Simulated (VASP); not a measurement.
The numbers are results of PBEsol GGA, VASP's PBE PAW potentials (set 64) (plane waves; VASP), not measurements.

Input for VASP

### POSCAR
```
P
1
    1.6603021148    -5.1290283364     0.0000000000
    1.6603021148     5.1290283364     0.0000000000
    0.0000000000     0.0000000000     4.1861540960
P
4
Direct
  0.1055694583   0.8944305417   0.9273762003
  0.3944305417   0.6055694583   0.4273762003
  0.6055694583   0.3944305417   0.5726237997
  0.8944305417   0.1055694583   0.0726237997
```

**INCAR**
```
SYSTEM = P
PREC = Accurate
ENCUT = 400
EDIFF = 1E-7
NELM = 100
ALGO = Normal
LREAL = .FALSE.
LASPH = .TRUE.
ISMEAR = 0
SIGMA = 0.05
GGA = PS
LWAVE = .FALSE.
LCHARG = .FALSE.
LORBIT = 11
ICHARG = 11
```

### KPOINTS
```
k-points along high-symmetry lines
8
Line-mode
Reciprocal
  0.000000   0.000000   0.000000 ! GAMMA
 -0.500000   0.500000   0.000000 ! Y

 -0.500000   0.500000   0.000000 ! Y
 -0.274939   0.725061   0.000000 ! C_0

  0.274939   0.274939   0.000000 ! SIGMA_0
  0.000000   0.000000   0.000000 ! GAMMA

  0.000000   0.000000   0.000000 ! GAMMA
  0.000000   0.000000   0.500000 ! Z

  0.000000   0.000000   0.500000 ! Z
  0.274939   0.274939   0.500000 ! A_0

 -0.274939   0.725061   0.500000 ! E_0
 -0.500000   0.500000   0.500000 ! T

 -0.500000   0.500000   0.500000 ! T
 -0.500000   0.500000   0.000000 ! Y

  0.000000   0.000000   0.000000 ! GAMMA
  0.000000   0.500000   0.000000 ! S

  0.000000   0.500000   0.000000 ! S
  0.000000   0.500000   0.500000 ! R

  0.000000   0.500000   0.500000 ! R
  0.000000   0.000000   0.500000 ! Z

  0.000000   0.000000   0.500000 ! Z
 -0.500000   0.500000   0.500000 ! T
```

POTCAR, in this order: P (PBE.64 set). Program: vasp_std. Read from the step before: CHGCAR.

Output of the run:

OSZICAR:
```
       N       E                     dE             d eps       ncg     rms          rms(c)
DAV:   1     0.521814880835E+02    0.52181E+02   -0.72749E+03  2464   0.985E+02
DAV:   2    -0.174970022887E+02   -0.69678E+02   -0.67436E+02  3308   0.160E+02
DAV:   3    -0.207636566257E+02   -0.32667E+01   -0.32419E+01  3282   0.369E+01
DAV:   4    -0.208080715277E+02   -0.44415E-01   -0.44320E-01  3072   0.485E+00
DAV:   5    -0.208089588681E+02   -0.88734E-03   -0.88717E-03  3356   0.599E-01
DAV:   6    -0.208089836389E+02   -0.24771E-04   -0.24770E-04  3238   0.918E-02
DAV:   7    -0.208089842146E+02   -0.57573E-06   -0.57492E-06  3362   0.124E-02
DAV:   8    -0.208089842347E+02   -0.20141E-07   -0.20737E-07  2638   0.202E-03
   1 F= -.20808984E+02 E0= -.20808745E+02  d E =-.478146E-03
```

### OUTCAR
```
 val. band max:        7.2365977971   @ k =  -0.4035   0.5965   0.0000

 cond. band min:       7.2911231512   @ k =  -0.4357   0.5643   0.0000



 k-point     1 :       0.0000    0.0000    0.0000
  band No.  band energies     occupation
      1      -8.7542      2.00000
      2      -5.4292      2.00000
      3      -1.9289      2.00000
      4      -0.0619      2.00000
      5       2.0933      2.00000
      6       2.9579      2.00000
      7       3.1655      2.00000
      8       4.3377      2.00000
      9       4.6159      2.00000
     10       5.8696      2.00000
     11       8.1931      0.00000
     12       8.3972      0.00000
     13       9.1036      0.00000
     14      10.6316      0.00000

 k-point     2 :      -0.0714    0.0714    0.0000
  band No.  band energies     occupation
      1      -8.7408      2.00000
      2      -5.4726      2.00000
      3      -1.9212      2.00000
      4      -0.0099      2.00000
      5       2.1185      2.00000
      6       2.8925      2.00000
      7       3.1488      2.00000
      8       4.3029      2.00000
      9       4.6421      2.00000
     10       5.9675      2.00000
     11       8.2435      0.00000
     12       8.3357      0.00000
     13       9.1669      0.00000
     14      10.6151      0.00000

 k-point     3 :      -0.1429    0.1429    0.0000
  band No.  band energies     occupation
      1      -8.7018      2.00000
      2      -5.5922      2.00000
      3      -1.8992      2.00000
      4       0.1356      2.00000
      5       2.1771      2.00000
      6       2.7249      2.00000
      7       3.1048      2.00000
      8       4.2346      2.00000
      9       4.7131      2.00000
     10       6.2310      2.00000
     11       8.2015      0.00000
     12       8.3459      0.00000
     13       9.3041      0.00000
     14      10.5711      0.00000

 k-point     4 :      -0.2143    0.2143    0.0000
  band No.  band energies     occupation
      1      -8.6417      2.00000
...
```

The density is held fixed in this step, so its total energy and stress have no physical meaning. Without a dispersion term in the relaxation, distances and binding between the weakly bound layers, chains or molecules are unreliable, and so is what depends on them.

The compound is P in the black structure. It was relaxed first, which changed the volume by -6 %. The two band edges at the top of the OUTCAR aren't the edges of a gap: both are energies of band 11, which is partly filled at these k-points. The run gives a metal, whereas real black phosphorus is a semiconductor with a small gap.
